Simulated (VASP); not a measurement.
# Li16HF15 (a cell with a defect) in VASP: single point with HSE06

Aim: the single point of Li16HF15 (a cell with a defect) with HSE06.

All numbers are computed with VASP 6.6.1; they aren't measurements. Logs are shortened: lines on timing, memory, paths and dates and some standing lists are left out, and cuts for length are marked.

## Step 1: The cell of the first run

The cell holds a defect, 32 atoms: a = 6.977 Å, b = 6.977 Å, c = 6.977 Å, α = 109.47°, β = 109.47°, γ = 109.47°.

## Step 2: Single point, HSE06

The input, POSCAR:

```
Li16HF15
1.0
   -4.0280000000      4.0280000000      4.0280000000
    4.0280000000     -4.0280000000      4.0280000000
    4.0280000000      4.0280000000     -4.0280000000
Li H F
16 1 15
Direct
    0.0000000000      0.0000000000      0.0000000000
    0.2469332372      0.2469332372      0.5000000000
    0.5000000000      0.5000000000      0.0000000000
    0.7530667628      0.7530667628      0.5000000000
    0.2469332372      0.5000000000      0.2469332372
    0.5000000000      0.7530667628      0.7530667628
    0.7500000000      0.0000000000      0.2500000000
    0.0000000000      0.2500000000      0.7500000000
    0.5000000000      0.0000000000      0.5000000000
    0.7500000000      0.2500000000      0.0000000000
    0.0000000000      0.5000000000      0.5000000000
    0.2500000000      0.7500000000      0.0000000000
    0.7530667628      0.5000000000      0.7530667628
    0.0000000000      0.7500000000      0.2500000000
    0.2500000000      0.0000000000      0.7500000000
    0.5000000000      0.2469332372      0.2469332372
    0.5000000000      0.5000000000      0.5000000000
    0.7507095885      0.7507095885      0.0014191771
    0.0000000000      0.0000000000      0.5000000000
    0.2492904115      0.2492904115     -0.0014191771
    0.7507095885      0.0014191771      0.7507095885
   -0.0014191771      0.2492904115      0.2492904115
    0.2492904115      0.5000000000      0.7507095885
    0.5000000000      0.7507095885      0.2492904115
    0.0000000000      0.5000000000      0.0000000000
    0.2492904115      0.7507095885      0.5000000000
    0.5000000000      0.0000000000      0.0000000000
    0.7507095885      0.2492904115      0.5000000000
    0.2492904115     -0.0014191771      0.2492904115
    0.5000000000      0.2492904115      0.7507095885
    0.7507095885      0.5000000000      0.2492904115
    0.0014191771      0.7507095885      0.7507095885
```

The input, INCAR.step1:

```
SYSTEM = Li16HF15
PREC = Accurate
ENCUT = 520
EDIFF = 1E-5
ISMEAR = 0
SIGMA = 0.01
LREAL = Auto
LASPH = .TRUE.
NELM = 80
ALGO = Normal
ISIF = 2
LWAVE = .TRUE.
LCHARG = .FALSE.
GGA = PE
NBANDS = 99
LUSENCCL = .FALSE.
```

The input, INCAR.step2:

```
SYSTEM = Li16HF15
PREC = Accurate
ENCUT = 520
EDIFF = 1E-6
ISMEAR = 0
SIGMA = 0.01
LREAL = Auto
LASPH = .TRUE.
NELM = 80
ALGO = Normal
ISIF = 2
LWAVE = .FALSE.
LCHARG = .FALSE.
GGA = PE
LHFCALC = .TRUE.
HFSCREEN = 0.2079
PRECFOCK = Fast
ISTART = 1
NBANDS = 99
LUSENCCL = .FALSE.
```

The input, KPOINTS:

```
Automatic mesh
0
G
  2 2 2
  0 0 0
```

Potentials or basis: VASP PAW PBE potentials, release 64 (Li_sv, H, F).

The run is started by

```console
$ cat potpaw_PBE.64/Li_sv/POTCAR potpaw_PBE.64/H/POTCAR potpaw_PBE.64/F/POTCAR > POTCAR
$ cp INCAR.step1 INCAR
$ mpirun -np 1 vasp_std > vasp.out
$ cp INCAR.step2 INCAR
$ mpirun -np 1 vasp_std > vasp.out
```

OUTCAR:

```text
SYSTEM = Li16HF15
   PREC = Accurate
   ENCUT = 520
   EDIFF = 1E-6
   ISMEAR = 0
   LREAL = Auto
   LASPH = .TRUE.
   NELM = 80
   ISIF = 2
   GGA = PE
   LHFCALC = .TRUE.
   HFSCREEN = 0.2079
   PRECFOCK = Fast
   ISTART = 1

 ion  position               nearest neighbor table
   1  0.000  0.000  0.000-  18 2.01  20 2.01  21 2.01  22 2.01  29 2.01  32 2.01
   2  0.247  0.247  0.500-  19 1.99  23 2.02  30 2.02  29 2.02  22 2.02
   3  0.500  0.500  0.000-  18 2.01  20 2.01  23 2.01  24 2.01  30 2.01  31 2.01
   4  0.753  0.753  0.500-  19 1.99  24 2.02  31 2.02  21 2.02  32 2.02
   5  0.247  0.500  0.247-  25 1.99  24 2.02  26 2.02  22 2.02  20 2.02
   6  0.500  0.753  0.753-  27 1.99  26 2.02  23 2.02  21 2.02  18 2.02
   7  0.750  0.000  0.250-  18 2.01  22 2.01  24 2.01  28 2.01  27 2.01  19 2.01
   8  0.000  0.250  0.750-  20 2.01  21 2.01  23 2.01  28 2.01  25 2.01  19 2.01
   9  0.500  0.000  0.500-  21 2.01  29 2.01  26 2.01  28 2.01  24 2.01  30 2.01
  10  0.750  0.250  0.000-  21 2.01  22 2.01  30 2.01  31 2.01  25 2.01  27 2.01
  11  0.000  0.500  0.500-  22 2.01  32 2.01  26 2.01  28 2.01  31 2.01  23 2.01
  12  0.250  0.750  0.000-  29 2.01  32 2.01  23 2.01  24 2.01  25 2.01  27 2.01
  13  0.753  0.500  0.753-  25 1.99  28 2.02  30 2.02  18 2.02  32 2.02
  14  0.000  0.750  0.250-  18 2.01  29 2.01  31 2.01  26 2.01  25 2.01  19 2.01
  15  0.250  0.000  0.750-  20 2.01  32 2.01  30 2.01  26 2.01  19 2.01  27 2.01
  16  0.500  0.247  0.247-  27 1.99  28 2.02  31 2.02  29 2.02  20 2.02
  17  0.500  0.500  0.500-
  18  0.751  0.751  0.001-   7 2.01  14 2.01   3 2.01   1 2.01  13 2.02   6 2.02
  19  0.000  0.000  0.500-   2 1.99   4 1.99   7 2.01   8 2.01  14 2.01  15 2.01
  20  0.249  0.249  0.999-   8 2.01  15 2.01   3 2.01   1 2.01   5 2.02  16 2.02
  21  0.751  0.001  0.751-   8 2.01  10 2.01   9 2.01   1 2.01   6 2.02   4 2.02
  22  0.999  0.249  0.249-   7 2.01  10 2.01  11 2.01   1 2.01   5 2.02   2 2.02
  23  0.249  0.500  0.751-   8 2.01  12 2.01  11 2.01   3 2.01   6 2.02   2 2.02
  24  0.500  0.751  0.249-   7 2.01  12 2.01   9 2.01   3 2.01   5 2.02   4 2.02
  25  0.000  0.500  0.000-   5 1.99  13 1.99  10 2.01  12 2.01   8 2.01  14 2.01
  26  0.249  0.751  0.500-  14 2.01  15 2.01   9 2.01  11 2.01   5 2.02   6 2.02
  27  0.500  0.000  0.000-   6 1.99  16 1.99  10 2.01  12 2.01  15 2.01   7 2.01
  28  0.751  0.249  0.500-   7 2.01   8 2.01   9 2.01  11 2.01  13 2.02  16 2.02
  29  0.249  0.999  0.249-  12 2.01  14 2.01   9 2.01   1 2.01   2 2.02  16 2.02
  30  0.500  0.249  0.751-  15 2.01  10 2.01   3 2.01   9 2.01  13 2.02   2 2.02
  31  0.751  0.500  0.249-  14 2.01  10 2.01  11 2.01   3 2.01   4 2.02  16 2.02
  32  0.001  0.751  0.751-  12 2.01  15 2.01  11 2.01   1 2.01  13 2.02   4 2.02

  LATTYP: Found a body centered cubic cell.
 ALAT       =     8.0560000000

  Lattice vectors:

 A1 = (  -4.0280000000,   4.0280000000,   4.0280000000)
 A2 = (   4.0280000000,  -4.0280000000,   4.0280000000)
 A3 = (   4.0280000000,   4.0280000000,  -4.0280000000)

Analysis of symmetry for initial positions (statically):
=====================================================================
 Subroutine PRICEL returns:
 Original cell was already a primitive cell.

 Routine SETGRP: Setting up the symmetry group for a
 body centered cubic supercell.

 Subroutine GETGRP returns: Found 48 space group operations
 (whereof 12 operations were pure point group operations)
 out of a pool of 48 trial point group operations.

The static configuration has the point symmetry D_3d.
 The point group associated with its full space group is O_h .

Analysis of symmetry for dynamics (positions and initial velocities):
=====================================================================
 Subroutine PRICEL returns:
 Original cell was already a primitive cell.

 Routine SETGRP: Setting up the symmetry group for a
 body centered cubic supercell.

 Subroutine GETGRP returns: Found 48 space group operations
 (whereof 12 operations were pure point group operations)
 out of a pool of 48 trial point group operations.

The dynamic configuration has the point symmetry D_3d.
 The point group associated with its full space group is O_h .

 Subroutine INISYM returns: Found 48 space group operations
 (whereof 12 operations are pure point group operations),
 and found     1 'primitive' translations

----------------------------------------------------------------------------------------

                                     Primitive cell

  volume of cell :     261.4137

  direct lattice vectors                    reciprocal lattice vectors
    -4.028000000  4.028000000  4.028000000     0.000000000  0.124131082  0.124131082
     4.028000000 -4.028000000  4.028000000     0.124131082  0.000000000  0.124131082
     4.028000000  4.028000000 -4.028000000     0.124131082  0.124131082  0.000000000

  length of vectors
[... 72 lines left out ...]

 KPOINTS: Automatic mesh

Automatic generation of k-mesh.
 Grid dimensions read from file:
 generate k-points for:    2    2    2

 Generating k-lattice:

  Cartesian coordinates                     Fractional coordinates (reciprocal lattice)
     0.000000000  0.062065541  0.062065541     0.500000000  0.000000000  0.000000000
     0.062065541  0.000000000  0.062065541     0.000000000  0.500000000  0.000000000
     0.062065541  0.062065541  0.000000000     0.000000000  0.000000000  0.500000000

  Length of vectors
     0.087773930  0.087773930  0.087773930

  Shift w.r.t. Gamma in fractional coordinates (k-lattice)
     0.000000000  0.000000000  0.000000000

 Subroutine IBZKPT returns following result:
 ===========================================

 Found      3 irreducible k-points:

 Following reciprocal coordinates:
            Coordinates               Weight
  0.000000  0.000000  0.000000      1.000000
  0.500000  0.000000  0.000000      6.000000
  0.500000  0.500000  0.500000      1.000000
   k-points           NKPTS =      3   k-points in BZ     NKDIM =      8   number of bands    NBANDS=     99
   number of dos      NEDOS =    301   number of ions     NIONS =     32
   total plane-waves  NPLWV = 157464
   dimension x,y,z NGX =    54 NGY =   54 NGZ =   54
   dimension x,y,z NGXF=   108 NGYF=  108 NGZF=  108
   ions per type =              16   1  15
   NGX,Y,Z   is equivalent  to a cutoff of  12.87, 12.87, 12.87 a.u.
   NGXF,Y,Z  is equivalent  to a cutoff of  25.74, 25.74, 25.74 a.u.
 SYSTEM =  Li16HF15
   PREC   = accura    normal or accurate (medium, high low for compatibility)
   ISTART =      1    job   : 0-new  1-cont  2-samecut
   ICHARG =      0    charge: 1-file 2-atom 10-const
   ISPIN  =      1    spin polarized calculation?
   LNONCOLLINEAR =      F non collinear calculations
   LSORBIT =      F    spin-orbit coupling
   LASPH  =      T    aspherical Exc in radial PAW
   ENCUT  =  520.0 eV  38.22 Ry    6.18 a.u.  12.97 12.97 12.97*2*pi/ulx,y,z
   NELM   =     80;   NELMIN=  2; NELMDL=  0     # of ELM steps
   EDIFF  = 0.1E-05   stopping-criterion for ELM
   LREAL  =      T    real-space projection
   EDIFFG = 0.1E-04   stopping-criterion for IOM
   NSW    =      0    number of steps for IOM
   IBRION =     -1    ionic relax: 0-MD 1-quasi-New 2-CG
   NFREE  =      0    steps in history (QN), initial steepest desc. (CG)
   ISIF   =      2    stress and relaxation
   ISYM   =      3    0-nonsym 1-usesym 2-fastsym
   POTIM  = 0.5000    time-step for ionic-motion
   TEBEG  =    0.0;   TEEND  =   0.0 temperature during run
   PSTRESS=    0.0 pullay stress
   NELECT =     154.0000    total number of electrons
   NUPDOWN=      -1.0000    fix difference up-down
   EMIN   =  10.00;   EMAX   =-10.00  energy-range for DOS
   EFERMI =   0.00;   METHOD = LEGACY
   ISMEAR =     0;   SIGMA  =   0.01  broadening in eV -4-tet -1-fermi 0-gaus
   EFERMI_NEDOS =   21; number of points for ismear=-14 and -15
   IALGO  =     38    algorithm
   IMIX   =      1    mixing-type and parameters
     AMIX     =   0.40;   BMIX     =  1.00
     AMIX_MAG =   1.60;   BMIX_MAG =  1.00
  volume/ion in A,a.u.               =       8.17        55.13
  Fermi-wavevector in a.u.,A,eV,Ry     =   1.372373  2.593410 25.625330  1.883409
  Thomas-Fermi vector in A             =   2.497986
   LORBIT       =      0    0 simple, 1 ext, 2 COOP (PROOUT), +10 PAW based schemes
   GGA     = PE    functional components
   LHFCALC =     T    Hartree Fock is set to
   PRECFOCK=fast      Normal, Fast or Accurate (Low or Medium for compatibility)
   ENCUT4O =  -1.0   cutoff for four orbital integrals eV
   NKREDX  =     1    reduce k-point grid by
   NKREDY  =     1    reduce k-point grid by
   NKREDZ  =     1    reduce k-point grid by
   AEXX    =    0.2500 exact exchange contribution
   HFSCREEN=    0.2079 screening length (either q_TF or 0.3 A-1)
   HFSCREENC=   0.2079 screening length for correlation (either q_TF or 0.3 A-1)
   ENCUTFOCK=  -1.0 apply spherical cutoff to Coloumb kernel
   IVDW    =     0    specifies the selected vdW correction
   LEPSILON=     F    determine dielectric tensor
   LRPA    =     F    only Hartree local field effects (RPA)
 non-spin polarized calculation
 Gauss-broadening in eV      SIGMA  =   0.01
  energy-cutoff  :      520.00
  volume of cell :      261.41
 maximum number of plane-waves:      7030
 NGX is ok and might be reduce to    54
  NGX = 28; NGY = 28; NGZ = 28

 number of electron     153.9999981 magnetization

 Free energy of the ion-electron system (eV)
  ---------------------------------------------------
  ext. energy  EPLUGINS =         0.00000000
  ---------------------------------------------------
  free energy    TOTEN  =      -177.45042213 eV

  energy without entropy =     -177.45042213  energy(sigma->0) =     -177.45042213

 E-fermi :   0.1147     XC(G=0):  -8.0962

 val. band max:        0.0093724761   @ k =   0.5000   0.5000   0.5000
 cond. band min:       8.8804020765   @ k =   0.0000   0.0000   0.0000
 fundamental gap:      8.8710296004
 Fermi energy:         0.1147269967

 k-point     1 :       0.0000    0.0000    0.0000
  band No.  band energies     occupation
      1     -45.8552      2.00000
      2     -45.8078      2.00000
      3     -45.8078      2.00000
      4     -45.8078      2.00000
      5     -45.8016      2.00000
      6     -45.8016      2.00000
[... 265 lines left out ...]
     88      12.5054      0.00000
     89      12.5054      0.00000
 [bands above 89 left out]

------------------------ aborting loop because EDIFF is reached ----------------------------------------

  FORCE on cell =-STRESS in cart. coord.  units (eV):
  Direction    XX          YY          ZZ          XY          YZ          ZX
  --------------------------------------------------------------------------------------
  -------------------------------------------------------------------------------------
  Total       -1.5263078     -1.5263078     -1.5263078     -0.0000000      0.0000000      0.0000000
  in kB       -9.3545810     -9.3545810     -9.3545810     -0.0000000      0.0000000      0.0000000
  external PRESSURE =      -9.3545810 kB  Pullay stress =       0.0000000 kB

 VOLUME and BASIS-vectors are now :
 -----------------------------------------------------------------------------
  energy-cutoff  :      520.00
  volume of cell :      261.41
      direct lattice vectors                 reciprocal lattice vectors
    -4.028000000  4.028000000  4.028000000     0.000000000  0.124131082  0.124131082
     4.028000000 -4.028000000  4.028000000     0.124131082  0.000000000  0.124131082
     4.028000000  4.028000000 -4.028000000     0.124131082  0.124131082  0.000000000

 POSITION                                       TOTAL-FORCE (eV/Angst)
 -----------------------------------------------------------------------------------
      0.00000      0.00000      0.00000         0.000000      0.000000     -0.000000
      2.01400      2.01400     -0.02471         0.000000      0.000000      0.064987
      0.00000      0.00000      4.02800         0.000000      0.000000     -0.000000
      2.01400      2.01400      4.05271         0.000000      0.000000     -0.064987
      2.01400     -0.02471      2.01400         0.000000      0.064987     -0.000000
      4.05271      2.01400      2.01400        -0.064987      0.000000     -0.000000
[... 24 lines left out ...]
     -0.00572      2.01400      4.03372         0.017689      0.000000     -0.017689
      6.04200      0.00572      0.00572         0.000000     -0.017689     -0.017689
 -----------------------------------------------------------------------------------
    total drift:                                0.000008     -0.000002     -0.000001

  FREE ENERGIE OF THE ION-ELECTRON SYSTEM (eV)
  ---------------------------------------------------
  free  energy   TOTEN  =      -177.4504221273 eV

  energy  without entropy=     -177.4504221273  energy(sigma->0) =     -177.45042213
```

It took 4 min on 1 × NVIDIA H100 80GB with 1 thread of Intel Xeon Platinum 8481C at 2.70GHz (Sapphire Rapids), shared host; peak memory 1.3 GiB.

Results:

```yaml
Free_energy: -177.4504 eV
Largest_force: 0.065 eV/Å
Band_gap_on_the_k_mesh: 8.87 eV
```

Forces on the atoms (eV/Å):
```
Li   0.000  0.000  0.000
Li   0.000  0.000  0.065
Li   0.000  0.000  0.000
Li   0.000  0.000 -0.065
Li   0.000  0.065  0.000
Li  -0.065  0.000  0.000
Li   0.000  0.000  0.000
Li   0.000  0.000  0.000
Li   0.000  0.000  0.000
Li   0.000  0.000  0.000
Li   0.000  0.000  0.000
Li   0.000  0.000  0.000
Li   0.000 -0.065  0.000
Li   0.000  0.000  0.000
Li   0.000  0.000  0.000
Li   0.065  0.000  0.000
H    0.000  0.000  0.000
F   -0.018 -0.018  0.000
F    0.000  0.000  0.000
F    0.018  0.018  0.000
F   -0.018  0.000 -0.018
F    0.000  0.018  0.018
F   -0.018  0.000  0.018
F    0.000  0.018 -0.018
F    0.000  0.000  0.000
F   -0.018  0.018  0.000
F    0.000  0.000  0.000
F    0.018 -0.018  0.000
F    0.018  0.000  0.018
F    0.000 -0.018  0.018
F    0.018  0.000 -0.018
F    0.000 -0.018 -0.018
```

Caveat: the k points lie up to 0.55 Å⁻¹ apart; the cutoff is under 1.25 times the usual one of these potentials, so pressure, stress and relaxed cells hold a basis-set (Pulay) error; the PAW data sets were made with another functional, which shifts forces and pressure a little.
